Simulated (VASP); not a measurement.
**K₂Te (antifluorite), PBE relaxation of cell and atoms: VASP's output and the unnamed code's**

POSCAR

```
Te K
 1.0000000000000000
     0.0000000000000000    3.9566876272000000    3.9566876272000000
     3.9566876272000000    0.0000000000000000    3.9566876272000000
     3.9566876272000000    3.9566876272000000    0.0000000000000000
 Te  K
   1   2
Cartesian
  0.0000000000000000  0.0000000000000000  0.0000000000000000
  1.9783438136000000  1.9783438136000000  1.9783438136000000
  5.9350314407999996  5.9350314407999996  5.9350314407999996
```

VASP ran with the recommended PBE PAW datasets (24 valence electrons in the cell).

From OUTCAR

```
k-points           NKPTS =     16   k-points in BZ     NKDIM =     16   number of bands    NBANDS=     19

   NELECT =      24.0000    total number of electrons

   dimension x,y,z NGX =    48 NGY =   48 NGZ =   48
   dimension x,y,z NGXF=    96 NGYF=   96 NGZF=   96

  energy-cutoff  :      600.00
  volume of cell :      139.78
      direct lattice vectors                 reciprocal lattice vectors
     0.000000000  4.119154108  4.119154108    -0.121384145  0.121384145  0.121384145
     4.119154108  0.000000000  4.119154108     0.121384145 -0.121384145  0.121384145
     4.119154108  4.119154108  0.000000000     0.121384145  0.121384145 -0.121384145

 k-points in reciprocal lattice and weights: KPOINTS created by Atomic Simulation Env
   0.00000000  0.00000000  0.00000000       0.005
   0.16666667  0.00000000  0.00000000       0.037
   0.33333333  0.00000000  0.00000000       0.037
   0.50000000  0.00000000  0.00000000       0.019
   0.16666667  0.16666667  0.00000000       0.028
   0.33333333  0.16666667  0.00000000       0.111
   0.50000000  0.16666667  0.00000000       0.111
  -0.33333333  0.16666667  0.00000000       0.111
   ...

 E-fermi :   0.2575

 k-point     1 :       0.0000    0.0000    0.0000
  band No.  band energies     occupation
      1     -29.8689      2.00000
      2     -29.8460      2.00000
      3     -13.4101      2.00000
      4     -13.4101      2.00000
      5     -13.4101      2.00000
      6     -13.3132      2.00000
      7     -13.3132      2.00000
      8     -13.3132      2.00000
      9      -8.7661      2.00000
     10      -0.3056      2.00000
     11      -0.3056      2.00000
     12      -0.3056      2.00000
     13       1.8710      0.00000
     14       4.7105      0.00000
     15       4.7105      0.00000
     16       6.1410      0.00000
     17       6.1410      0.00000
     18       6.1410      0.00000
     19       6.6684      0.00000

 k-point     2 :       0.1667    0.0000    0.0000
  band No.  band energies     occupation
      1     -29.8673      2.00000
      2     -29.8475      2.00000
      3     -13.4068      2.00000
      4     -13.4042      2.00000
      5     -13.4042      2.00000
      6     -13.3259      2.00000
      7     -13.3202      2.00000
      8     -13.3202      2.00000
      9      -8.7371      2.00000
     10      -0.5430      2.00000
     11      -0.2940      2.00000
     12      -0.2940      2.00000
     13       2.3826      0.00000
     14       4.6859      0.00000
     15       4.6859      0.00000
     16       5.7664      0.00000
     17       6.0994      0.00000
     18       6.1166      0.00000
     19       6.1166      0.00000

 k-point     3 :       0.3333    0.0000    0.0000
  band No.  band energies     occupation
      1     -29.8630      2.00000
      2     -29.8516      2.00000
      3     -13.3987      2.00000
      4     -13.3877      2.00000
      5     -13.3877      2.00000
      6     -13.3528      2.00000
      7     -13.3390      2.00000
      8     -13.3390      2.00000
      9      -8.6795      2.00000
     10      -0.8493      2.00000
     11      -0.2713      2.00000
     12      -0.2713      2.00000
     13       3.2336      0.00000
     14       4.6837      0.00000
     15       4.6837      0.00000
     16       4.8786      0.00000
     17       6.0632      0.00000
     18       6.1541      0.00000
     19       6.1541      0.00000

 k-point     4 :       0.5000    0.0000    0.0000
  band No.  band energies     occupation
      1     -29.8572      2.00000
      2     -29.8572      2.00000
      3     -13.3916      2.00000
      4     -13.3691      2.00000
      5     -13.3663      2.00000
      6     -13.3663      2.00000
      7     -13.3615      2.00000
      8     -13.3615      2.00000
      9      -8.6509      2.00000
     10      -0.9592      2.00000
     11      -0.2603      2.00000
     12      -0.2603      2.00000
     13       3.6331      0.00000
     14       4.3517      0.00000
     15       4.7010      0.00000
     16       4.7010      0.00000
     17       6.3695      0.00000
     18       6.3695      0.00000
     19       6.5258      0.00000

 k-point     5 :       0.1667    0.1667    0.0000
  band No.  band energies     occupation
      1     -29.8669      2.00000
      2     -29.8479      2.00000
      3     -13.4159      2.00000
      4     -13.4159      2.00000
      5     -13.3796      2.00000
      6     -13.3548      2.00000
      7     -13.3094      2.00000
      8     -13.3094      2.00000
      9      -8.7277      2.00000
     10      -0.5883      2.00000
     11      -0.3010      2.00000
     12      -0.3010      2.00000
     13       2.5446      0.00000
     14       4.4025      0.00000
     15       4.8921      0.00000
     16       5.3873      0.00000
     17       6.2810      0.00000
     18       6.2810      0.00000
     19       6.6067      0.00000

 ...

  Total        0.0009007      0.0009007      0.0009007     -0.0000000     -0.0000000     -0.0000000
  in kB        0.0103242      0.0103242      0.0103242     -0.0000000     -0.0000000     -0.0000000
  external PRESSURE =       0.0103242 kB  Pullay stress =       0.0000000 kB

 POSITION                                       TOTAL-FORCE (eV/Angst)
 -----------------------------------------------------------------------------------
      0.00000      0.00000      0.00000        -0.000000     -0.000000     -0.000000
      2.05958      2.05958      2.05958         0.000000      0.000000      0.000000
      6.17873      6.17873      6.17873        -0.000000     -0.000000     -0.000000
 -----------------------------------------------------------------------------------
    total drift:                               -0.000000     -0.000000      0.000000

  FREE ENERGIE OF THE ION-ELECTRON SYSTEM (eV)
  ---------------------------------------------------
  free  energy   TOTEN  =        -8.3359146945 eV

  energy  without entropy=       -8.3359146945  energy(sigma->0) =       -8.33591469
```

Each program uses its own PAW datasets. VASP's cell holds 24 valence electrons and the unnamed code's 34.

**Question.** What does the unnamed code give for the same cell and level of theory?

**Answer.** relaxed cell vector lengths 5.819, 5.819, 5.819 Å; relaxed cell volume 139.34 Å³.

The unnamed code printed

```
basis re-selected at this cell: Δ(F+E_penalty+E_count) = -5.242e-4 eV, ΔP = -0.001 GPa vs the last step (what re-selecting the basis moved, of the pressure what is left beyond the Pulay correction that the steps carried, after the strain that the cell walked since its last selection, with what the two solves' SCF thresholds leave and, on support functions, any second-order correction that the steps lacked; it is no measure of the basis error at this ecutwfc). This SCF's stress stands 1.09e-2 GPa from its target on what of the cell is left free (relax.cell.stress_tol is 5.00e-2 GPa) and its largest allowed force component is 3.24e-17 eV/Å (relax.f_tol is 5.00e-3 eV/Å): within both
SCF converged after 8 iterations
Free energy (F): -10058.634506 eV
Harris-Foulkes:  -10058.634506 eV  (|F-HF|=5.46e-12)
Internal energy: -10058.634506 eV  (E = F + TS)
E sigma→0 (E₀):  -10058.634506 eV
Fermi energy:    3.529558 eV
--- Per-component energies (eV) ---
  E_band       = -553.703458
  E_kinetic    = 688.662461
  E_local      = -3127.510552  (includes V_loc(G=0)·N_el)
  E_nonlocal   = -284.344690
  E_hartree    = 1521.412487
  E_xc         = -394.882179
  E_vxc        = -434.267556  (∫ρ·V_xc dr)
  E_paw        = -6226.771041  (= ΣΔE_a)
  E_vpaw       = -439.067953  (= ΣTr[D̂ρ^β])
  E_aug_tail   = -0.000147  (compensation charges beyond the density's cutoff)
  E_ewald      = -2235.200846
  E_smearing   = -0.000000  (= −TS)
  E_closure    = 0.000000  (closes the sum)
  Σ components = -10058.634506   (vs F -10058.634506, Δ=0.00e0)
--- Forces (eV/Å), atoms counted from 1 ---
  atom   1  Te    -0.00000000     0.00000000    -0.00000000
  atom   2  K     -0.00000000    -0.00000000    -0.00000000
  atom   3  K      0.00000000     0.00000000     0.00000000
  max |Σ_I F_I| component: 1.16e-17 eV/Å
--- Stress (GPa, compression-positive) ---
        0.010896      -0.000000      -0.000000
       -0.000000       0.010896      -0.000000
       -0.000000      -0.000000       0.010896
  P = ⅓ Tr σ = 0.0109 GPa (0.109 kbar)
--- Relaxed structure (4 steps of the walk, 4 accepted, 1 SCFs on fresh bases) ---
  F+E_penalty+E_count = -10058.63450631 eV   max|allowed force component| = 3.238e-17 eV/Å   (the final SCF, on the basis selected at the relaxed cell)
  cell:  # Å, volume = 139.3445 Å³
    - [-5.286448484129175e-34, 4.114843043510186, 4.114843043510186]
    - [4.114843043510186, -1.4012273090462878e-34, 4.114843043510186]
    - [4.114843043510186, 4.114843043510186, -2.2292252643918205e-34]
  atoms:
    - { symbol: Te, position: [-1.5312441080939371e-34, 1.4501185924333312e-34, -3.6844505029191846e-35] }
    - { symbol: K, position: [0.25, 0.25, 0.25] }
    - { symbol: K, position: [0.75, 0.75, 0.75] }
```

The PBE relaxation behind this (3 atoms in its input) took 77 s of wall time on one MPI rank of Intel Xeon Platinum 8488C. Launch command: `mpirun -np 1 vasp_std`. The host was shared with other jobs, which can slow a run.
